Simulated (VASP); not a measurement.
VASP runs on ZrC (rock salt) share one base input (PBE GGA, plane waves, VASP's PBE PAW potentials (set 64)) and change the settings named in each case.

### POSCAR
```
ZrC
1
    0.0000000000     2.3318510000     2.3100370000
    2.3430940000     0.0000000000     2.3100370000
    2.3430940000     2.3318510000     0.0000000000
Zr C
1 1
Direct
  0.0000000000   0.0000000000   0.0000000000
  0.4788180000   0.5211820000   0.5211820000
```

### KPOINTS
```
Automatic mesh
0
Gamma
12 12 12
0 0 0
```

### INCAR
```
NELM  =  100
SIGMA  =  0.1
ALGO  =  Normal
LREAL  =  .False.   ! projection in real space or not
EDIFF  =  1E-6   ! SCF stop (eV)
GGA  =  PE   ! PBE
LASPH  =  .True.
PREC  =  Accurate
LWAVE  =  .False.
ENCUT  =  520   ! plane-wave cut-off (eV)
ISMEAR  =  1   ! Methfessel-Paxton
ISIF  =  2
LMAXMIX  =  4   ! l cut-off of mixed one-centre charges
SYSTEM  =  ZrC
LCHARG  =  .False.
```

POTCAR, in this order: Zr_sv C (PBE.64 set). Program: vasp_std.

```tsv
change	irreducible k-points
base run	280
ISYM = -1	1728
ISYM = 0	868
ISYM = 1	280
SYMPREC = 1E-3	280
```

The compound is ZrC in a distorted rock salt structure: the cell is strained off cubic and the atoms are displaced from their ideal sites, which lowers the space group from Fm-3m to Fmm2. The 280 irreducible k-points are those of this lower symmetry; ISYM = 0 uses only the equivalence of k and -k, and ISYM = -1 keeps the full mesh. The cell was not relaxed at this level.
